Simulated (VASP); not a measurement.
Calculation: PBE GGA, VASP's PBE PAW potentials (set 64) (plane waves; VASP).

VASP ran on this input.

File POSCAR:
```
NSi62
10.9370750
  0.9999999726   0.0000000000   0.0000000000
  0.0000000000   0.9999999726   0.0000000000
  0.0000000000   0.0000000000   0.9999999726
Si N
62 1
direct
  0.4993602046   0.9994787480   0.9994321266
  0.6297658179   0.1239965279   0.1235380327
  0.7526438309   0.2480275808   0.9952824700
  0.8765537875   0.3720421607   0.1223013694
  0.7524756115   0.9962458147   0.2483308723
  0.8772769572   0.1222321592   0.3725216939
  0.0010437913   0.9996453182   0.9996313668
  0.1291143869   0.1245946573   0.1244300403
  0.2541965503   0.2512461340   0.0004387989
  0.3814973494   0.3761570808   0.1309659796
  0.4995062965   0.5013506542   0.0000252460
  0.6250866266   0.6222217502   0.1285791724
  0.7491152764   0.7468633070   0.9988593380
  0.8765568498   0.8707260236   0.1233878839
  0.2547372523   0.0012042247   0.2510713974
  0.3832014469   0.1328531471   0.3755557272
  0.5154436546   0.2540383681   0.2505794171
  0.7444136430   0.4867475311   0.2466372708
  0.8663970134   0.6169746431   0.3736076961
  0.5003019471   0.0010851599   0.5006147068
  0.6258803866   0.1288645879   0.6225765900
  0.7479432811   0.2467750869   0.4894350927
  0.8680645963   0.3735881114   0.6190831286
  0.7491014798   0.9987099350   0.7467825021
  0.8770309915   0.1230338460   0.8703787858
  0.0016453940   0.5006137597   0.9985506014
  0.1298815840   0.6219901889   0.1312149251
  0.2489166929   0.7506637896   0.0036331141
  0.3778379521   0.8704860934   0.1309769953
  0.0023932513   0.2486391251   0.2486376478
  0.1256963116   0.3749958545   0.3747812930
  0.2605855912   0.5005301267   0.2620630954
  0.3890745452   0.6116624414   0.4049976008
  0.4997860054   0.7401200307   0.2613681432
  0.6247909941   0.8745351899   0.3748782256
  0.0019532762   0.9983251880   0.5003174528
  0.1300697009   0.1313416115   0.6215304699
  0.2608875513   0.2624629781   0.5001156472
  0.3888697991   0.4051250315   0.6118116121
  0.5950526418   0.6123223089   0.6123870903
  0.7377145089   0.7391424620   0.4993940290
  0.8690397948   0.8696985985   0.6211451312
  0.2490444420   0.0041618305   0.7502705867
  0.3779891344   0.1310282907   0.8704281404
  0.4999760115   0.2614920858   0.7400526643
  0.6246932453   0.3752156453   0.8744504076
  0.7380584441   0.4996328738   0.7394204420
  0.8691159200   0.6214486473   0.8698305047
  0.9988834299   0.7451440345   0.2510964530
  0.1272759728   0.8730837496   0.3752958122
  0.9974106280   0.4989580271   0.4989608727
  0.1214918879   0.6265998294   0.6259877007
  0.2508861446   0.7482640876   0.5015439159
  0.3721451639   0.8775136238   0.6265522171
  0.9996781388   0.2512645179   0.7455123907
  0.1271263902   0.3753647932   0.8732591312
  0.2502960965   0.5021988816   0.7479351539
  0.3718672435   0.6273327024   0.8765639928
  0.4967532037   0.7498467926   0.7491253464
  0.6247094400   0.8735884059   0.8737565003
  0.9954869983   0.7501803531   0.7498715440
  0.1244730865   0.8751228639   0.8748291765
  0.4688733542   0.5319746278   0.5320802675
```

KPOINTS:
```
Automatic mesh
0
Gamma
1 1 1
0 0 0
```

### INCAR
```
! general
SYSTEM    =NSi62
PREC      =Normal
ENCUT     =400   ! plane-wave cut-off (eV)
LREAL     =Auto   ! projection in real space or not
LASPH     =.True.   ! aspherical one-centre terms
ISYM      =0
NELECT    =254.0

! electronic loop
EDIFF     =1E-6   ! SCF stop (eV)
NELM      =100   ! most electronic steps
NELMIN    =4
ALGO      =Fast

! smearing
ISMEAR    =0
SIGMA     =0.05   ! width (eV)

! functional
GGA       =PE

! spin
ISPIN     =2   ! spin-polarised
MAGMOM    =63*0.0317
NUPDOWN   =2

! output
LWAVE     =.True.
LCHARG    =.False.
LORBIT    =11

! other
LHYPERFINE=.True.
```

POTCAR, in this order: Si N (PBE.64 set). Program: vasp_gam. Read from the step before: WAVECAR.

The cell is charged, with a uniform compensating background.  The supercell is sampled at Γ alone, which is coarse: total energies, pressure and levels can be off, energies of defects by several tenths of an eV.

Q: Predict the energy per atom (σ→0).

A: 
```yaml
energy per atom (σ→0): -5.235 eV/atom
```

### OSZICAR
```
       N       E                     dE             d eps       ncg     rms          rms(c)
DAV:   1    -0.329828427446E+03   -0.32983E+03   -0.51560E-05   864   0.160E-02    0.122E-02
RMM:   2    -0.329828419300E+03    0.81457E-05   -0.22978E-05   686   0.711E-03    0.559E-03
RMM:   3    -0.329828420500E+03   -0.11994E-05   -0.64187E-06   589   0.441E-03    0.381E-03
RMM:   4    -0.329828420688E+03   -0.18805E-06   -0.22974E-06   479   0.224E-03
   1 F= -.32982842E+03 E0= -.32982417E+03  d E =-.851015E-02  mag=     2.0000
```

The cell is a supercell with a defect, built from Si (diamond): N_Si-vac_Si, charge -1. Its moment is held at 2 μB by NUPDOWN, so this run doesn't show that the triplet is the ground state.
